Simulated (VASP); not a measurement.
Calculation: PBE GGA, VASP's PBE PAW potentials (set 64) (plane waves; VASP 6.6.1).

VASP input:

File POSCAR:
```
PbTe
1
    0.0000000000     3.2818670601     3.2818670601
    3.2818670601     0.0000000000     3.2818670601
    3.2818670601     3.2818670601     0.0000000000
Te Pb
1 1
Direct
  0.5000000000   0.5000000000   0.5000000000
  0.0000000000   0.0000000000   0.0000000000
```

KPOINTS:
```
kpoints
0
gamma
7 7 7
```

### INCAR
```
! general
SYSTEM =PbTe
PREC   =Accurate
ENCUT  =500   ! plane-wave cut-off (eV)
LREAL  =.FALSE.
LASPH  =.TRUE.   ! aspherical one-centre terms

! electronic loop
EDIFF  =1E-6   ! SCF stop (eV)
NELM   =100   ! most electronic steps
ALGO   =Normal   ! blocked Davidson
LMAXMIX=4

! smearing
ISMEAR =0
SIGMA  =0.05   ! width (eV)

! functional
GGA    =PE   ! PBE

! ions
IBRION =2   ! conjugate gradients
NSW    =40   ! most ionic steps
ISIF   =3   ! ions, shape and volume
EDIFFG =-0.02   ! ionic stop

! output
LWAVE  =.FALSE.
LCHARG =.FALSE.
```

POTCAR, in this order: Te Pb_d (PBE.64 set). Program: vasp_std.

What VASP printed:

### OSZICAR
```
       N       E                     dE             d eps       ncg     rms          rms(c)
DAV:   1     0.148104704589E+03    0.14810E+03   -0.91646E+03   560   0.134E+03
DAV:   2     0.314737849943E+01   -0.14496E+03   -0.14147E+03   578   0.330E+02
DAV:   3    -0.738006778299E+01   -0.10527E+02   -0.10502E+02   752   0.962E+01
DAV:   4    -0.765754203977E+01   -0.27747E+00   -0.27739E+00   688   0.193E+01
DAV:   5    -0.766673200537E+01   -0.91900E-02   -0.91899E-02   774   0.296E+00    0.303E+00
DAV:   6    -0.752532913454E+01    0.14140E+00   -0.34834E-01   766   0.455E+00    0.186E+00
DAV:   7    -0.752182169959E+01    0.35074E-02   -0.94030E-02   648   0.169E+00    0.895E-01
DAV:   8    -0.752404911512E+01   -0.22274E-02   -0.10563E-02   584   0.122E+00    0.145E-01
DAV:   9    -0.752391796836E+01    0.13115E-03   -0.15392E-03   826   0.448E-01    0.609E-02
DAV:  10    -0.752396126604E+01   -0.43298E-04   -0.16174E-04   578   0.104E-01    0.222E-02
DAV:  11    -0.752396907365E+01   -0.78076E-05   -0.42697E-05   696   0.588E-02    0.134E-02
DAV:  12    -0.752396912738E+01   -0.53722E-07   -0.24288E-06   674   0.144E-02
   1 F= -.75239691E+01 E0= -.75239691E+01  d E =-.752397E+01
```

File OUTCAR:
```
------------------------ aborting loop because EDIFF is reached ----------------------------------------
  FORCE on cell =-STRESS in cart. coord.  units (eV):
  Direction    XX          YY          ZZ          XY          YZ          ZX
  --------------------------------------------------------------------------------------
  Total        0.0138823      0.0138823      0.0138823      0.0000000      0.0000000     -0.0000000
  in kB        0.3146151      0.3146151      0.3146151      0.0000000      0.0000000     -0.0000000
  external PRESSURE =       0.3146151 kB  Pullay stress =       0.0000000 kB
  volume of cell :       70.70
      direct lattice vectors                 reciprocal lattice vectors
     0.000000000  3.281867060  3.281867060    -0.152352302  0.152352302  0.152352302
     3.281867060  0.000000000  3.281867060     0.152352302 -0.152352302  0.152352302
     3.281867060  3.281867060  0.000000000     0.152352302  0.152352302 -0.152352302
  FREE ENERGIE OF THE ION-ELECTRON SYSTEM (eV)
  ---------------------------------------------------
  free  energy   TOTEN  =        -7.5239691274 eV

  energy  without entropy=       -7.5239691274  energy(sigma->0) =       -7.52396913

 reached required accuracy - stopping structural energy minimisation
```
(Selected blocks of OUTCAR.)

OUTCAR:
```
 val. band max:        4.9348170047   @ k =   0.4286   0.0000   0.0000

 cond. band min:       6.0101116701   @ k =   0.4286   0.0000   0.0000


 Fermi energy:         5.1768805253

 k-point     1 :       0.0000    0.0000    0.0000
  band No.  band energies     occupation
      1     -11.6180      2.00000
      2     -11.6180      2.00000
      3     -11.6122      2.00000
      4     -11.6122      2.00000
      5     -11.6122      2.00000
      6      -6.6089      2.00000
      7      -0.6783      2.00000
      8       3.8603      2.00000
      9       3.8603      2.00000
     10       3.8603      2.00000
     11       9.0556      0.00000
     12       9.0556      0.00000
     13       9.0556      0.00000
     14      10.9349      0.00000

 k-point     2 :       0.1429    0.0000    0.0000
  band No.  band energies     occupation
      1     -11.6200      2.00000
      2     -11.6200      2.00000
      3     -11.6117      2.00000
      4     -11.6098      2.00000
      5     -11.6098      2.00000
      6      -6.4461      2.00000
      7      -1.1530      2.00000
      8       3.9096      2.00000
      9       3.9096      2.00000
     10       4.1060      2.00000
     11       8.1518      0.00000
     12       8.3688      0.00000
     13       8.3688      0.00000
     14      10.7841      0.00000

 k-point     3 :       0.2857    0.0000    0.0000
  band No.  band energies     occupation
      1     -11.6251      2.00000
      2     -11.6251      2.00000
      3     -11.6107      2.00000
      4     -11.6036      2.00000
      5     -11.6036      2.00000
      6      -5.9887      2.00000
      7      -2.1863      2.00000
      8       4.0605      2.00000
      9       4.0605      2.00000
     10       4.5456      2.00000
     11       6.8887      0.00000
     12       7.2735      0.00000
     13       7.2735      0.00000
     14      11.2974      0.00000

 k-point     4 :       0.4286    0.0000    0.0000
  band No.  band energies     occupation
...
```

Unless said otherwise, spin-orbit coupling is left out, though it shifts the bands of the heavy elements here.

The compound is PbTe in the rock salt structure. It was relaxed first. Its band edges lie at L (0.5 0 0), which the Γ-centred 7 × 7 × 7 mesh misses, so the band edges printed above are those of the nearest mesh point and give too wide a gap for this level.
